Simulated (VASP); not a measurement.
VASP ran on this input.

File KPOINTS:
```
Automatic mesh
0
Gamma
11 11 11
0 0 0
```

INCAR:
```
SYSTEM = NbN
PREC = Accurate
ENCUT = 520
EDIFF = 1E-6
NELM = 100
ALGO = Normal
LREAL = .FALSE.
LASPH = .TRUE.
ISMEAR = 1
SIGMA = 0.1
LMAXMIX = 4
LWAVE = .FALSE.
LCHARG = .FALSE.
ISIF = 2
METAGGA = R2SCAN
LEPSILON = .TRUE.
```

**POSCAR**
```
NbN
1
    0.0000000000     2.1950000000     2.1950000000
    2.1950000000     0.0000000000     2.1950000000
    2.1950000000     2.1950000000     0.0000000000
Nb N
1 1
Direct
  0.0000000000   0.0000000000   0.0000000000
  0.5000000000   0.5000000000   0.5000000000
```

POTCAR, in this order: Nb_sv N (PBE.64 set). Program: vasp_std.

Q: What happens when VASP runs on this input?

A: There is a fault: LEPSILON was set with a meta-GGA. VASP stops with an error: You have switched on METAGGA and linear-response routines. This combination is currently not supported. If you have selected LEPSILON=.TRUE., you can try using LCALCEPS=.TRUE. instead. In all other cases, VASP will stop. SOOO sorry... ----> I REFUSE TO CONTINUE WITH THIS SICK JOB ... BYE!!! <----

standard output:
```
...
 POSCAR, INCAR and KPOINTS ok, starting setup
 WAVECAR not read
 entering main loop
       N       E                     dE             d eps       ncg     rms          rms(c)
DAV:   1     0.155971379542E+03    0.15597E+03   -0.10662E+04  1456   0.149E+03
DAV:   2    -0.360518551639E+02   -0.19202E+03   -0.18581E+03  1712   0.522E+02
DAV:   3    -0.464976653724E+02   -0.10446E+02   -0.10056E+02  2146   0.102E+02
DAV:   4    -0.471581712989E+02   -0.66051E+00   -0.65914E+00  2113   0.250E+01
DAV:   5    -0.471829403076E+02   -0.24769E-01   -0.24737E-01  2252   0.376E+00    0.141E+01
DAV:   6    -0.361033484515E+02    0.11080E+02   -0.11418E+01  2400   0.434E+01    0.301E+00
DAV:   7    -0.362269098249E+02   -0.12356E+00   -0.31171E-01  1737   0.669E+00    0.206E+00
DAV:   8    -0.362522998239E+02   -0.25390E-01   -0.12041E-01  1950   0.372E+00    0.896E-01
DAV:   9    -0.362423605979E+02    0.99392E-02   -0.38917E-02  2162   0.199E+00    0.225E-01
DAV:  10    -0.362434236228E+02   -0.10630E-02   -0.29190E-03  1956   0.677E-01    0.210E-01
DAV:  11    -0.362430353689E+02    0.38825E-03   -0.10620E-03  1905   0.318E-01    0.654E-02
DAV:  12    -0.362430040419E+02    0.31327E-04   -0.18187E-04  2272   0.137E-01    0.202E-02
DAV:  13    -0.362430057274E+02   -0.16855E-05   -0.10731E-05  1709   0.315E-02    0.844E-03
DAV:  14    -0.362430058937E+02   -0.16629E-06   -0.35230E-06  1690   0.200E-02

 -----------------------------------------------------------------------------
|                                                                             |
|           W    W    AA    RRRRR   N    N  II  N    N   GGGG   !!!           |
|           W    W   A  A   R    R  NN   N  II  NN   N  G    G  !!!           |
|           W    W  A    A  R    R  N N  N  II  N N  N  G       !!!           |
|           W WW W  AAAAAA  RRRRR   N  N N  II  N  N N  G  GGG   !            |
|           WW  WW  A    A  R   R   N   NN  II  N   NN  G    G                |
|           W    W  A    A  R    R  N    N  II  N    N   GGGG   !!!           |
|                                                                             |
|     Your highest band is occupied at some k-points! Unless you are          |
|     performing a calculation for an insulator or semiconductor, without     |
|     unoccupied bands, you have included TOO FEW BANDS!! Please increase     |
|     the parameter NBANDS in file INCAR to ensure that the highest band      |
|     is unoccupied at all k-points. It is always recommended to include      |
|     a few unoccupied bands to accelerate the convergence of                 |
|     molecular-dynamics runs (even for insulators or semiconductors),        |
|     since the presence of unoccupied bands improves wavefunction            |
|     prediction and helps to suppress 'band-crossings'.                      |
|                                                                             |
 -----------------------------------------------------------------------------

   1 F= -.36243006E+02 E0= -.36242824E+02  d E =-.546011E-03

 -----------------------------------------------------------------------------
|                                                                             |
|     EEEEEEE  RRRRRR   RRRRRR   OOOOOOO  RRRRRR      ###     ###     ###     |
|     E        R     R  R     R  O     O  R     R     ###     ###     ###     |
|     E        R     R  R     R  O     O  R     R     ###     ###     ###     |
|     EEEEE    RRRRRR   RRRRRR   O     O  RRRRRR       #       #       #      |
|     E        R   R    R   R    O     O  R   R                               |
|     E        R    R   R    R   O     O  R    R      ###     ###     ###     |
|     EEEEEEE  R     R  R     R  OOOOOOO  R     R     ###     ###     ###     |
|                                                                             |
|     You have switched on METAGGA and linear-response routines. This         |
|     combination is currently not supported. If you have selected            |
|     LEPSILON=.TRUE., you can try using LCALCEPS=.TRUE. instead. In all      |
|     other cases, VASP will stop. SOOO sorry...                              |
|                                                                             |
|       ---->  I REFUSE TO CONTINUE WITH THIS SICK JOB ... BYE!!! <----       |
|                                                                             |
 -----------------------------------------------------------------------------
```

To mend it, use a GGA with LEPSILON, or finite fields (LCALCEPS) with the meta-GGA. The plain static run on this cell (PBE GGA, plane waves, VASP's PBE PAW potentials (set 64)) converges, and its OSZICAR ends with
```
   1 F= -.20520853E+02 E0= -.20520707E+02  d E =-.438243E-03
```

The compound is NbN in the rock salt structure, the cubic δ form, which competes with hexagonal ones. The cell was not relaxed at this level. VASP warned that the highest band is occupied, so more bands are needed.
